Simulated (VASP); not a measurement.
Computed with LDA (Ceperley-Alder, Perdew-Zunger), VASP's LDA PAW potentials (set 64) (plane waves; VASP 6.6.1).

A VASP calculation is set up with these files.

### POSCAR
```
MgSe
1
    4.2214700000     0.0000000000     0.0000000000
   -2.1107350000     3.6559000000     0.0000000000
    0.0000000000     0.0000000000     6.8167200000
Mg Se
2 2
Direct
  0.6666670000   0.3333330000   0.4983100000
  0.3333330000   0.6666670000   0.9983100000
  0.6666670000   0.3333330000   0.8766900000
  0.3333330000   0.6666670000   0.3766900000
```

### KPOINTS
```
Automatic mesh
0
Gamma
5 5 3
0 0 0
```

INCAR:
```
SYSTEM = MgSe
PREC = Accurate; ENCUT = 300; LREAL = .False.
LASPH = .True.
EDIFF = 1E-6; NELM = 100; ALGO = Normal
LMAXMIX = 4
ISMEAR = 0; SIGMA = 0.01
IBRION = 2; NSW = 50; ISIF = 3
EDIFFG = -0.01
LWAVE = .False.; LCHARG = .False.
```

POTCAR, in this order: Mg Se (LDA.64 set). Program: vasp_std.

The resulting files:

**OSZICAR**
```
       N       E                     dE             d eps       ncg     rms          rms(c)
DAV:   1     0.473433918444E+02    0.47343E+02   -0.43957E+03   240   0.685E+02
DAV:   2    -0.133578332021E+02   -0.60701E+02   -0.58467E+02   356   0.129E+02
DAV:   3    -0.176935959182E+02   -0.43358E+01   -0.43278E+01   304   0.404E+01
DAV:   4    -0.177402530375E+02   -0.46657E-01   -0.46645E-01   284   0.516E+00
DAV:   5    -0.177407939985E+02   -0.54096E-03   -0.54094E-03   304   0.547E-01    0.429E+00
DAV:   6    -0.170348851624E+02    0.70591E+00   -0.12654E+00   244   0.543E+00    0.263E+00
DAV:   7    -0.169340092422E+02    0.10088E+00   -0.36457E-01   280   0.293E+00    0.131E+00
DAV:   8    -0.169295104739E+02    0.44988E-02   -0.11615E-02   276   0.693E-01    0.235E-01
DAV:   9    -0.169294109282E+02    0.99546E-04   -0.21599E-04   308   0.966E-02    0.148E-01
DAV:  10    -0.169294811226E+02   -0.70194E-04   -0.33780E-04   272   0.923E-02    0.405E-02
DAV:  11    -0.169294753322E+02    0.57904E-05   -0.16221E-05   268   0.223E-02    0.167E-02
DAV:  12    -0.169294752892E+02    0.43002E-07   -0.40353E-06   288   0.108E-02
   1 F= -.16929475E+02 E0= -.16929475E+02  d E =-.169295E+02
       N       E                     dE             d eps       ncg     rms          rms(c)
DAV:   1    -0.170807628885E+02   -0.15129E+00   -0.20867E+00   268   0.874E+00    0.188E+00
DAV:   2    -0.169724095167E+02    0.10835E+00   -0.21075E-01   252   0.242E+00    0.637E-01
DAV:   3    -0.169567740309E+02    0.15635E-01   -0.64219E-02   264   0.132E+00    0.401E-01
DAV:   4    -0.169564751175E+02    0.29891E-03   -0.67121E-04   268   0.178E-01    0.343E-01
DAV:   5    -0.169558013755E+02    0.67374E-03   -0.58755E-04   272   0.170E-01    0.269E-02
DAV:   6    -0.169557717164E+02    0.29659E-04   -0.68244E-05   272   0.438E-02    0.142E-02
DAV:   7    -0.169557700101E+02    0.17063E-05   -0.13498E-05   256   0.187E-02    0.154E-03
DAV:   8    -0.169557699228E+02    0.87289E-07   -0.30578E-07   136   0.349E-03
   2 F= -.16955770E+02 E0= -.16955770E+02  d E =-.262946E-01
       N       E                     dE             d eps       ncg     rms          rms(c)
DAV:   1    -0.169579319995E+02   -0.21620E-02   -0.27551E-02   264   0.988E-01    0.210E-01
DAV:   2    -0.169564849080E+02    0.14471E-02   -0.29075E-03   252   0.283E-01    0.723E-02
DAV:   3    -0.169562790057E+02    0.20590E-03   -0.83717E-04   268   0.151E-01    0.410E-02
DAV:   4    -0.169562743339E+02    0.46718E-05   -0.87740E-06   256   0.205E-02    0.345E-02
DAV:   5    -0.169562656813E+02    0.86527E-05   -0.65804E-06   280   0.183E-02    0.279E-03
DAV:   6    -0.169562654596E+02    0.22164E-06   -0.46585E-07   124   0.385E-03
   3 F= -.16956265E+02 E0= -.16956265E+02  d E =-.267902E-01
       N       E                     dE             d eps       ncg     rms          rms(c)
DAV:   1    -0.169563132931E+02   -0.47612E-04   -0.92033E-04   256   0.188E-01    0.137E-02
DAV:   2    -0.169563076625E+02    0.56305E-05   -0.27550E-05   280   0.377E-02    0.737E-03
DAV:   3    -0.169563040831E+02    0.35794E-05   -0.42116E-06   280   0.134E-02    0.218E-03
DAV:   4    -0.169563037705E+02    0.31266E-06   -0.87494E-07   132   0.618E-03
   4 F= -.16956304E+02 E0= -.16956304E+02  d E =-.383108E-04
       N       E                     dE             d eps       ncg     rms          rms(c)
DAV:   1    -0.169564727724E+02   -0.16869E-03   -0.82910E-03   248   0.564E-01    0.411E-02
DAV:   2    -0.169564216678E+02    0.51105E-04   -0.24767E-04   276   0.113E-01    0.223E-02
DAV:   3    -0.169563896669E+02    0.32001E-04   -0.37736E-05   284   0.399E-02    0.663E-03
DAV:   4    -0.169563869357E+02    0.27312E-05   -0.88554E-06   296   0.186E-02    0.239E-03
DAV:   5    -0.169563869398E+02   -0.40940E-08   -0.66178E-07   124   0.520E-03
   5 F= -.16956387E+02 E0= -.16956387E+02  d E =-.121480E-03
```

File OUTCAR:
```
------------------------ aborting loop because EDIFF is reached ----------------------------------------
  FORCE on cell =-STRESS in cart. coord.  units (eV):
  Direction    XX          YY          ZZ          XY          YZ          ZX
  --------------------------------------------------------------------------------------
  Total        0.0103173      0.0103173     -0.0127758      0.0000000      0.0000000      0.0000000
  in kB        0.1637502      0.1637502     -0.2027699      0.0000000      0.0000000      0.0000000
  external PRESSURE =       0.0415768 kB  Pullay stress =       0.0000000 kB
  volume of cell :      100.95
      direct lattice vectors                 reciprocal lattice vectors
     4.167218160  0.000000000  0.000000000     0.239968238  0.138545737 -0.000000000
    -2.083609080  3.608916539  0.000000000     0.000000000  0.277091473 -0.000000000
     0.000000000  0.000000000  6.712325398     0.000000000  0.000000000  0.148979667
 POSITION                                       TOTAL-FORCE (eV/Angst)
 -----------------------------------------------------------------------------------
      2.08361      1.20297      3.34233        -0.000000     -0.000000     -0.005653
     -0.00000      2.40595      6.69849        -0.000000      0.000000     -0.005653
      2.08361      1.20297      5.88712        -0.000000     -0.000000      0.005653
     -0.00000      2.40595      2.53096         0.000000     -0.000000      0.005653
 -----------------------------------------------------------------------------------
    total drift:                               -0.000768      0.000444      0.001654
  FREE ENERGIE OF THE ION-ELECTRON SYSTEM (eV)
  ---------------------------------------------------
  free  energy   TOTEN  =       -16.9563869398 eV

  energy  without entropy=      -16.9563869398  energy(sigma->0) =      -16.95638694

 reached required accuracy - stopping structural energy minimisation
```
(Selected blocks of OUTCAR.)

**CONTCAR**
```
MgSe
   1.00000000000000
     4.1672181604367147    0.0000000000000000    0.0000000000000000
    -2.0836090802183573    3.6089165388263198    0.0000000000000000
     0.0000000000000000    0.0000000000000000    6.7123253983660529
  Mg              Se
     2     2
Direct
     0.6666669999999968    0.3333330000000032    0.4979386576757335
     0.3333330000000032    0.6666669999999968    0.9979386576757405
     0.6666669999999968    0.3333330000000032    0.8770613423242595
     0.3333330000000032    0.6666669999999968    0.3770613423242665
```

Energy and stress use the plane-wave basis of the starting cell.

The structure comes from a computed database's MgSe entry (P6_3mc); how it stands against other phases isn't given here. This run relaxes it. Symmetry was kept, so distortions that lower it aren't found. The run is one of a series of settings (EDIFFG = -0.01, IBRION = 2, ISIF = 3, NSW = 50 against the base run), some of them coarse on purpose.
